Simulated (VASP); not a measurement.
Energy against volume of HgSe (zinc blende). All values below come from MS2 meta-GGA, VASP's PBE PAW potentials (set 64) (plane waves; VASP). Run with 520 eV cut-off, 10×10×10 Γ-centred mesh, first-order Methfessel-Paxton smearing of 0.10 eV, potentials Hg Se.

```csv
V (Å³/atom),E (eV/atom)
28.347,7.16564
29.223,7.16107
30.100,7.16471
30.977,7.17526
```

### Question
Fit these four points and predict the energy of the run at 27.470 Å³/atom.

### Answer
A cubic in V^(−2/3), the third-order Birch-Murnaghan form, passes through the four points with V0 = 29.25 Å³/atom and B0 = 50 GPa, and gives 7.1800 eV/atom there. The run gave 7.1801 eV/atom, +0.1 meV/atom from the fit; all five points give B0 = 50 GPa.

The compound is HgSe in the zinc blende structure. It was relaxed first.
